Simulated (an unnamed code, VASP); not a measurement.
# Ni (Ni(111)) in two plane-wave programs, part 2 of 2

Aim: how closely do two programs agree when they are given the same cell, functional and k mesh?

VASP 6.6.1 and the unnamed code.

So far: Set-up; VASP: band structure, r2SCAN.

## Step 3: unnamed code: band structure, r2SCAN

Level of this step: the unnamed code beside VASP: Kohn-Sham DFT, plane waves, r2SCAN (unnamed code).

The unnamed code runs on its default PAW (the set named soft_2) files.

The same cell, functional, mesh and smearing now go to the unnamed code, which takes its cutoff from its data sets.

Contents of input.yaml:

```yaml
crystal:
  lattice:
    - [2.4890158698, 0.0, 0.0]
    - [1.2445079349, 2.1555509736, 0.0]
    - [0.0, 0.0, 30.1936376853]
  atoms:
    - { symbol: Ni, position: [0.0, 0.0, 0.2980760415], spin: 1.0 }
    - { symbol: Ni, position: [0.3333333333, 0.3333333333, 0.3653840277], spin: 1.0 }
    - { symbol: Ni, position: [0.6666666667, 0.6666666667, 0.4326920138], spin: 1.0 }
    - { symbol: Ni, position: [0.0, 0.0, 0.5], spin: 1.0 }
    - { symbol: Ni, position: [0.3333333333, 0.3333333333, 0.5673079862], spin: 1.0 }
    - { symbol: Ni, position: [0.6666666667, 0.6666666667, 0.6346159723], spin: 1.0 }
    - { symbol: Ni, position: [0.0, 0.0, 0.7019239585], spin: 1.0 }
hamiltonian:
  xc: r2scan
  pseudopotentials: { kind: paw }
magnetization:
  spin_polarized: true
kpoints:
  mp_grid: { grid: [21, 21, 1] }
  band_path:
    path:
      - [0.0, 0.0, 0.0]
      - [0.0, -0.03846, 0.0]
      - [0.0, -0.07692, 0.0]
      - [0.0, -0.15385, 0.0]
      - [0.0, -0.19231, 0.0]
      - [0.0, -0.26923, 0.0]
      - [0.0, -0.30769, 0.0]
      - [0.0, -0.34615, 0.0]
      - [0.0, -0.42308, 0.0]
      - [0.0, -0.46154, 0.0]
      - [0.0, -0.5, 0.0]
      - [0.02564, -0.48718, 0.0]
      - [0.05128, -0.47436, 0.0]
      - [0.10256, -0.44872, 0.0]
      - [0.12821, -0.4359, 0.0]
      - [0.17949, -0.41026, 0.0]
      - [0.20513, -0.39744, 0.0]
      - [0.25641, -0.37179, 0.0]
      - [0.28205, -0.35897, 0.0]
      - [0.30769, -0.34615, 0.0]
      - [0.33333, -0.33333, 0.0]
      - [0.30769, -0.30769, 0.0]
      - [0.25641, -0.25641, 0.0]
      - [0.23077, -0.23077, 0.0]
      - [0.20513, -0.20513, 0.0]
      - [0.15385, -0.15385, 0.0]
      - [0.12821, -0.12821, 0.0]
      - [0.07692, -0.07692, 0.0]
      - [0.05128, -0.05128, 0.0]
      - [0.0, 0.0, 0.0]
    npoints: 1
scf:
  occupations: { method: fermi_dirac, width: 0.1 }
  n_extra_bands: 14
efield:
  axis: 3
  dipole_correction: true
  ramp_width: 0.04
output:
  forces: true
  eigenvalues: true
  write_density: true
  write_potential: true
  elf: true
  volumetric_format: npy
```

Command:

```bash
$ dft run input.yaml --threads 4 --pin off --max-ram 9216MiB --backend cpu --events-out ev --progress --plain --runs-dir out
```

Numbers of over 12 decimals in the logs are rounded to 6 here.

Log:

```text
Warning: the band count 77 (scf.n_extra_bands) hosts the net moment |M| = 7.0000 μB (N_el = 126) but caps the reachable moment at 2·n_bands − N_el = 28.0000 μB, below the 80 bands that the automatic rule leaves for it — a moment growing past the seed, or the majority channel's smearing tail, pins there with fewer empty majority states than that count leaves; raise or omit scf.n_extra_bands unless the cap is intended
scf.n_extra_bands = 14 over 63 filled bands (N_el = 126.0): the run solves 77 bands
Engine: dft, aarch64-unknown-linux-gnu
Pseudopotentials: kind: paw
Pseudopotential: Ni, paw, valence charge 18, recommended cutoff 500 eV (meta_gga), Ni.paw
Functional definition: r2SCAN
  parameter k0 = 0.174
  parameter k1 = 0.065
  parameter a1 = 4.9479
  exchange = r2scan_x(k0 = k0, k1 = k1, a1 = a1)
  correlation = r2scan_c
Crystal: 7 atoms, lattice volume = 161.995 Å³
Basis set: ecut = 500 eV, 4149 PW (Γ), exchange–correlation on 80×80×900 points (64 copies of the dense FFT grid, shifted against one another)
Bands: 77, of which v1, the nominal top of the filled ones, is band 63 counted from 1 (62 counted from 0)
Symmetry: 6 space group operations
k-points: 48 of 441 (time reversal used)
Non-local potential: Ni, projectors of the file, l = 0: 3, l = 1: 2, l = 2: 3, l = 3: 1
PAW form: soft (Blöchl's): semilocal exchange-correlation on the pseudo side does not see the compensation charge
PAW frozen core: Ni, regenerated for the run's functional (the file was generated under x = pbe(κ = 0.804, μ = 0.219515), c = pbe(β = 0.066725))
PAW one-centre angular grid: Ni, 590 points (default); XC on 160 Gauss nodes
Initial density: superposition of atomic densities (neutral atoms: chi_scale 0, normalization atom)
Starting moments: Σ|m| = 7 μB on 7 of 7 sites
Initial wavefunctions: pseudopotential atomic-orbital guess
Functional: x = r2scan, c = r2scan; τ floored in thin density (d = 2e-4 eV/Å³)
iter 1 solved again at ethr=3.04e-3 eV; its pass at ethr=3.10e-3 eV (dr2=3.84e0 eV) is discarded
SCF iter   1: F=—  HF=-40909.874402 eV  |F-HF|=—  |Δ(HF+E_count)|=         —  Δρ=3.04e-2 (↑1.41e-2 ↓3.04e-2)  dr2=4.85e0  dr2_τ=3.22e-2  dr2_m=4.69e-1  M=6.594 μB ∫|m|=7.257 μB  β_m=1.00  ethr=3.04e-3  p=0.000 e·Å  D=4.13e-13 V/Å  ΔV_dip=-0.00 eV  dr2_dipole=2.26e-10  V_vac-E_F(+/−)=7.83/7.83 eV  ⟨swp⟩=3.8  Hψ=48755  notcnv=0
Mixer restart at iter 1: flushing history
efield: sawtooth ramp at fractional position 0.9800 (placed from the atoms, in the widest stretch of the axis that holds none; the zero of the levels goes with the place), width 0.0400; the density the first Hamiltonian is built on has a dipole p = 0.000 e·Å; the dipole correction subtracts the counter field D = 4.13e-13 V/Å, which shifts the + side's vacuum level by -0.00 eV against the − side's; the planar-averaged density in the ramp window peaks in size at 6.2e-7 e/Å³
preconditioner: auto → LDOS  [metal: Δε(μ)=0.003 eV  Ē_g=7.493 eV  σ=0.100 eV  W_gap=0.01  n_scr=24 (ndim 8)  ℏωp=24.4 eV  f_vac=0.491  D(μ)=11.09/eV (n_scr^D=146)]
spin=Collinear: LDOS preconditioning applied to the charge; magnetization (m = ρ↑ − ρ↓) channel mixes plain (no charge-response kernel on spin).
SCF iter   2: F=—  HF=-40909.541854 eV  |F-HF|=—  |Δ(HF+E_count)|=   3.33e-1  Δρ=1.43e-2 (↑1.18e-2 ↓1.43e-2)  dr2=7.27e-1  dr2_τ=4.90e-3  dr2_m=1.08e-2  M=6.288 μB ∫|m|=7.327 μB  β_m=1.00  ethr=3.04e-3  p=0.000 e·Å  D=8.97e-6 V/Å  ΔV_dip=-0.00 eV  dr2_dipole=3.50e-8  V_vac-E_F(+/−)=6.65/6.65 eV  ⟨swp⟩=4.5  Hψ=17270  notcnv=0  defer=101  κ⁻¹=1.0e0(r=1)
SCF iter   3: F=—  HF=-40912.117683 eV  |F-HF|=—  |Δ(HF+E_count)|=    2.58e0  Δρ=9.24e-3 (↑6.87e-3 ↓9.24e-3)  dr2=2.94e-1  dr2_τ=1.91e-3  dr2_m=4.45e-3  M=6.144 μB ∫|m|=7.369 μB  β_m=1.00  ethr=5.77e-4  p=0.000 e·Å  D=1.79e-6 V/Å  ΔV_dip=-0.00 eV  dr2_dipole=1.10e-8  V_vac-E_F(+/−)=6.24/6.24 eV  ⟨swp⟩=3.0  Hψ=13370  notcnv=0  defer=255  κ⁻¹=2.6e-2(r=2)
SCF iter   4: F=—  HF=-40914.940308 eV  |F-HF|=—  |Δ(HF+E_count)|=         —  Δρ=1.45e-2 (↑3.97e-3 ↓1.45e-2)  dr2=2.48e-1  dr2_τ=7.58e-4  dr2_m=5.71e-2  M=6.327 μB ∫|m|=7.730 μB  β_m=1.00  ethr=2.34e-4  p=-0.000 e·Å  D=-8.06e-6 V/Å  ΔV_dip=0.00 eV  dr2_dipole=1.61e-8  V_vac-E_F(+/−)=5.01/5.01 eV  ⟨swp⟩=3.4  Hψ=16347  notcnv=0  defer=230  κ⁻¹=2.6e-2(r=2)
SCF iter   5: F=—  HF=-40915.527990 eV  |F-HF|=—  |Δ(HF+E_count)|=   5.88e-1  Δρ=2.23e-2 (↑5.36e-3 ↓2.23e-2)  dr2=1.43e0  dr2_τ=2.29e-3  dr2_m=1.89e-1  M=5.677 μB ∫|m|=7.039 μB  β_m=1.00  ethr=3.97e-5  p=-0.000 e·Å  D=-3.92e-6 V/Å  ΔV_dip=0.00 eV  dr2_dipole=1.45e-8  V_vac-E_F(+/−)=4.50/4.50 eV  ⟨swp⟩=3.9  Hψ=18600  notcnv=0  defer=228  κ⁻¹=2.6e-2(r=2)
SCF iter   6: F=—  HF=-40914.802531 eV  |F-HF|=—  |Δ(HF+E_count)|=   7.25e-1  Δρ=5.47e-3 (↑5.47e-3 ↓5.08e-3)  dr2=1.81e-1  dr2_τ=1.35e-3  dr2_m=7.04e-3  M=5.798 μB ∫|m|=7.039 μB  β_m=1.00  ethr=3.97e-5  p=-0.000 e·Å  D=-2.38e-6 V/Å  ΔV_dip=0.00 eV  dr2_dipole=3.47e-10  V_vac-E_F(+/−)=5.12/5.12 eV  ⟨swp⟩=2.7  Hψ=16394  notcnv=0  defer=241  κ⁻¹=1.3e-2(r=3)
[...]
Mixer restart at iter 26: flushing history
SCF iter  27: F=-40915.674776 eV  HF=-40915.674776 eV  |F-HF|=5.00e-8  |Δ(HF+E_count)|=   3.55e-8  Δρ=2.86e-6 (↑1.43e-6 ↓2.86e-6)  dr2=5.86e-8  dr2_τ=4.13e-11  dr2_m=2.37e-9  M=5.438 μB ∫|m|=6.661 μB  β_m=1.00  ethr=1.46e-11  p=0.000 e·Å  D=6.11e-8 V/Å  ΔV_dip=-0.00 eV  dr2_dipole=1.09e-11  V_vac-E_F(+/−)=4.84/4.84 eV  ⟨swp⟩=2.0  Hψ=13330  notcnv=0  κ⁻¹=1.0e0(r=1)
SCF iter  28: F=-40915.674776 eV  HF=-40915.674776 eV  |F-HF|=8.54e-8  |Δ(HF+E_count)|=  8.15e-10  Δρ=2.42e-6 (↑8.37e-7 ↓2.42e-6)  dr2=9.13e-8  dr2_τ=3.60e-11  dr2_m=2.87e-9  M=5.438 μB ∫|m|=6.661 μB  β_m=1.00  ethr=1.46e-11  p=-0.000 e·Å  D=-5.90e-7 V/Å  ΔV_dip=0.00 eV  dr2_dipole=1.34e-9  V_vac-E_F(+/−)=4.84/4.84 eV  ⟨swp⟩=2.0  Hψ=10257  notcnv=0  κ⁻¹=8.1e-2(r=2)
SCF iter  29: F=-40915.674775 eV  HF=-40915.674776 eV  |F-HF|=9.46e-7  |Δ(HF+E_count)|=  4.07e-10  Δρ=5.47e-6 (↑5.76e-7 ↓5.47e-6)  dr2=6.00e-7  dr2_τ=1.28e-10  dr2_m=9.95e-9  M=5.438 μB ∫|m|=6.661 μB  β_m=1.00  ethr=1.46e-11  p=0.000 e·Å  D=2.34e-6 V/Å  ΔV_dip=-0.00 eV  dr2_dipole=3.55e-7  V_vac-E_F(+/−)=4.84/4.84 eV  ⟨swp⟩=1.1  Hψ=7432  notcnv=0  κ⁻¹=2.5e-2(r=3)
SCF iter  30: F=-40915.674775 eV  HF=-40915.674776 eV  |F-HF|=1.26e-6  |Δ(HF+E_count)|=   1.23e-9  Δρ=6.13e-6 (↑6.11e-7 ↓6.13e-6)  dr2=7.97e-7  dr2_τ=1.60e-10  dr2_m=1.23e-8  M=5.438 μB ∫|m|=6.661 μB  β_m=1.00  ethr=1.46e-11  p=-0.000 e·Å  D=-2.72e-6 V/Å  ΔV_dip=0.00 eV  dr2_dipole=4.77e-7  V_vac-E_F(+/−)=4.84/4.84 eV  ⟨swp⟩=1.0  Hψ=7394  notcnv=0  κ⁻¹=1.4e-3(r=4)
SCF iter  31: F=-40915.674776 eV  HF=-40915.674776 eV  |F-HF|=2.58e-8  |Δ(HF+E_count)|=  2.69e-10  Δρ=3.36e-6 (↑4.48e-7 ↓3.36e-6)  dr2=3.04e-8  dr2_τ=4.72e-11  dr2_m=3.64e-9  M=5.438 μB ∫|m|=6.661 μB  ethr=1.46e-11  p=0.000 e·Å  D=5.43e-7 V/Å  ΔV_dip=-0.00 eV  dr2_dipole=1.57e-10  V_vac-E_F(+/−)=4.84/4.84 eV  ⟨swp⟩=12.4  Hψ=57115  notcnv=0
SCF 1 converged in 31 iterations: F = -40915.674776 eV  dr2 = 3.04e-8
  greatest PAW one-centre occupation: 1.002 electrons in one spin orbital (limit 2), on the Ni atom at site 6 (counted from 0), in its partial waves of l = 1
WARN: The output density's exchange-correlation potential varies sharply where the density is thin. Do not read a vacuum level from v_tot or v_xc, or from such a field of the output density. On a cell that repeats whose density bears no net charge and no dipole along the vacuum's axis use v_es (v_loc + v_h of the components); under efield.dipole_correction with no amplitude use v_es + v_field, which holds any externa [...]
this state was not tested for a lower state beside it, because the mixer in use, unlike msr1, does not test its closes by its own steps (another_mixer; see scf.mixing.algorithm and scf.lower_state_search)
NSCF: frozen V_eff on 30 k-points
efield: sawtooth ramp at fractional position 0.9800 (kept from the solve that this one continues, or follows in the run), width 0.0400; the density the first Hamiltonian is built on has a dipole p = 0.000 e·Å; the dipole correction subtracts the counter field D = 5.43e-7 V/Å, which shifts the + side's vacuum level by -0.00 eV against the − side's; the planar-averaged density in the ramp window peaks in size at 4.3e-6 e/Å³
SCF converged after 31 iterations
an eigenvalue changed by more than its tolerance at an iteration that met the thresholds in force, so the SCF went on 2 times, its first undamped step at iteration 26: the last check found none over its tolerance
Magnetization: 5.4382 μB (65.7191 up, 60.2809 down)
Absolute magnetization: 6.6688 μB (∫|ρ↑−ρ↓|, with the PAW one-centre terms)
Spin contamination: 0.1828 ħ² per cell (⟨S²⟩ above its minimum at these occupations)
Per-site moments (μB) at R_I (Å): [(0.882391, 1.026719), (0.857727, 1.026719), (0.802486, 1.026719), (0.812234, 1.026719), (0.802489, 1.026719), (0.857735, 1.026719), (0.882389, 1.026719)]
Free energy (F): -40915.674776 eV
Harris-Foulkes:  -40915.674776 eV  (|F-HF|=2.58e-8)
Internal energy: -40915.401870 eV  (E = F + TS)
E sigma→0 (E₀):  -40915.538323 eV
Entropy (-TS):   -0.272905 eV (-38.986 meV/atom)
Fermi energy:    6.006864 eV
Dipole field:    D = 0.000019 V/Å  (p = 0.000017 e·Å, saw-weighted, corrected)
Work function:   Φ+ = 4.8385 eV   Φ− = 4.8391 eV
Levels:          The Fermi level and band energies are counted from a zero that moves with the ramp; work functions are not
--- Per-component energies (eV) ---
  E_band       = -3691.560364
  E_kinetic    = 1967.649938
  E_local      = -406290.252149  (includes V_loc(G=0)·N_el)
  E_nonlocal   = 4487.380438
  E_hartree    = 200412.729428
  E_xc         = -547.038557
  E_vxc        = -812.324894  (∫ρ·V_xc dr)
  E_paw        = -11513.075223  (= ΣΔE_a)
  E_vpaw       = -3929.828361  (= ΣTr[D̂ρ^β])
  E_aug_tail   = 0.001590  (compensation charges beyond the density's cutoff)
  E_vtau       = 60.422030  (kinetic-family band-sum trace: ∫τ·v_τ [+ j·A + Jᵃ·Aᵃ] dr)
  E_efield     = 0.000000  (sawtooth field / dipole correction)
  E_vefield    = 0.000000  (∫n·V_field dr)
  E_ewald      = 170569.303144
  E_core_change = -2.100480  (= ΣΔE_core)
  E_smearing   = -0.272905  (= −TS)
  E_closure    = 0.000000  (closes the sum)
  Σ components = -40915.674776   (vs F -40915.674776, Δ=0.00e0)
--- Forces (eV/Å), atoms counted from 1 ---
  atom   1  Ni     0.00000000     0.00000000     0.35810110
  atom   2  Ni    -0.00000000    -0.00000000    -0.10401225
  atom   3  Ni    -0.00000000    -0.00000000    -0.03188552
  atom   4  Ni    -0.00000000    -0.00000000    -0.00000294
  atom   5  Ni     0.00000000     0.00000000     0.03188018
  atom   6  Ni     0.00000000     0.00000000     0.10401621
  atom   7  Ni    -0.00000000    -0.00000000    -0.35808953
  max |Σ_I F_I| component: 7.25e-6 eV/Å
--- Band table (eV; the first three rows and the last of 96) ---
  k-point 0 ↑: bands = [... 59 lower, 4.3108, 4.3108, 4.4760, 4.4760, 4.6878, 4.6878, 4.7947, 4.7947, ... 10 higher]
  k-point 1 ↑: bands = [... 59 lower, 4.3300, 4.3317, 4.4845, 4.5414, 4.5772, 4.6245, 4.6889, 4.7949, ... 10 higher]
  k-point 2 ↑: bands = [... 59 lower, 4.2742, 4.2887, 4.3505, 4.3921, 4.5039, 4.6916, 4.7647, 4.7959, ... 10 higher]
  k-point 47 ↓: bands = [... 59 lower, 6.3053, 6.3053, 6.4225, 6.4439, 11.0453, 11.0730, 11.0730, 11.0970, ... 10 higher]
```

Run time: 5.3 min. Hardware: 4 threads of Arm Neoverse V1, shared host; peak memory 1.6 GiB; 21 min of CPU time.

In the SCF lines HF is the Harris–Foulkes energy and dr2 the Hartree energy of the density residual, in eV; the loop may stop once dr2 is under the threshold and the program's other checks hold. Hψ counts applications of the Hamiltonian.

## Step 4: Side by side

Known differences besides the PAW data sets themselves: VASP keeps PBE cores, the unnamed code makes them for the functional; the data sets hold 126 valence electrons in the unnamed code (default PAW (the set named soft_2) files) and 70 in VASP; the cutoff is 500 eV in the unnamed code and 300 eV in VASP (PREC = Normal); site moments are counted in spheres of each program's own size. Total energies have different zeros and are not compared.

The two programs side by side:

| quantity | unnamed code | VASP | difference |
| --- | --- | --- | --- |
| total moment (μB) | 5.44 | 5.33 | +0.10 |
| moment on Ni1 (μB) | 0.88 | 0.83 | +0.05 |
| moment on Ni7 (μB) | 0.88 | 0.83 | +0.05 |
| moment on Ni6 (μB) | 0.86 | 0.80 | +0.06 |
| moment on Ni2 (μB) | 0.86 | 0.80 | +0.06 |
| moment on Ni4 (μB) | 0.81 | 0.75 | +0.06 |
| moment on Ni3 (μB) | 0.80 | 0.74 | +0.06 |
| moment on Ni5 (μB) | 0.80 | 0.74 | +0.06 |
| work function, lower of the two faces (eV) | 4.84 | 4.83 | +0.01 |
| work function, higher of the two faces (eV) | 4.84 | 4.83 | +0.01 |

Forces (eV/Å; atoms numbered as in POSCAR):

| atom | unnamed code x, y, z | VASP x, y, z |
| --- | --- | --- |
| Ni1 | 0.000, 0.000, 0.358 | 0.000, 0.000, 0.259 |
| Ni2 | 0.000, 0.000, -0.104 | 0.000, 0.000, -0.114 |
| Ni3 | 0.000, 0.000, -0.032 | 0.000, 0.000, -0.012 |
| Ni4 | 0.000, 0.000, 0.000 | 0.000, 0.000, 0.000 |
| Ni5 | 0.000, 0.000, 0.032 | 0.000, 0.000, 0.012 |
| Ni6 | 0.000, 0.000, 0.104 | 0.000, 0.000, 0.114 |
| Ni7 | 0.000, 0.000, -0.358 | 0.000, 0.000, -0.259 |

The forces differ by 31 meV/Å r.m.s., which is 36.0 % of the r.m.s. force of 0.09 eV/Å (both taken over all components).

## Step 5: Further runs

The difference is large enough to ask for its cause, so further runs change the set-up of one program at a time, as the table lists.

| run | r.m.s. force difference (meV/Å) |
| --- | --- |
| as above | 31 |
| cores kept as stored, as VASP does | 31 |
| unnamed code's larger PAW set (cutoff 1080 eV) | 28 |
| norm-conserving potentials (cutoff 1400 eV) | 28 |

Wall times of the further runs, in the table's order: the unnamed code 5.4 min, the unnamed code 10 min and the unnamed code 18 min, on 4 threads of Arm Neoverse V1, shared host.

## Step 6: Results

- r.m.s. force difference (band structure, r2SCAN): 31 meV/Å

The r.m.s. force difference is 31 meV/Å (band structure, r2SCAN), beyond the 12 meV/Å picked in this series as the mark of a large difference. For band structure, r2SCAN: no further run halves the r.m.s. force difference; only the unnamed code's side was varied, and the unnamed code's runs with other potentials lie closer to each other than to VASP, which for this quantity points to VASP's side; this was not tested here. How closely two codes agree says nothing of how well the functional describes the real material.

[Lines on the potential files, build, host, timing and source positions are cut from VASP's logs without a mark.]

[Logs are printed without paths, hosts, clocks, repeated set-up lines and the standing remarks that a program may print on its own settings, such as how far it seeks lower states.]

[Hosts, paths, dates, database ids (printed as entryN), source tags and the programs' standing remarks are cut or masked in the printed files.]
